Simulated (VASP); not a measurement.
Data:

```yaml
crystal:
  lattice:
    - [0.00000, 3.06297, 3.06297]
    - [3.06297, 0.00000, 3.06297]
    - [3.06297, 3.06297, 0.00000]
  atoms:
    - { symbol: Cd, position: [0.00000, 0.00000, 0.00000] }
    - { symbol: Se, position: [0.25000, 0.25000, 0.25000] }
```

Level of theory: r2SCAN meta-GGA, VASP's PBE PAW potentials (set 64) (plane waves; VASP). Run with 480 eV cut-off, 8×8×8 Γ-centred mesh, Gaussian smearing of 0.050 eV, potentials Cd Se.

Each relaxation starts from this primitive cell, which is not relaxed at this level (its pressure is 0.4 GPa); other phases were not tried.

Task: The cell is relaxed at 5 GPa. What happens?

Result: The volume per atom goes from 28.74 to 26.74 Å³ (-6.9 %), and the conventional cubic cell becomes a = 5.9808 Å, b = 5.9808 Å, c = 5.9808 Å, α = 90.00°, β = 90.00°, γ = 90.00°, space group F-43m. The gap on the mesh goes from 1.04 to 1.20 eV.

Task: The cell is relaxed at 20 GPa. What happens?

Result: The volume per atom goes from 28.74 to 23.04 Å³ (-19.8 %), and the conventional cubic cell becomes a = b = c = 5.6909 Å, α = β = γ = 90.00°, space group F-43m. The gap on the mesh goes from 1.04 to 1.52 eV.

Failed runs are left out, and for metals the shear rows, which the mesh's noise covers.

The compound is CdSe in the zinc blende structure, whereas wurtzite is the usual form. At both pressures real CdSe takes the denser rock salt structure, so these results describe compressed zinc blende, not the stable phase.
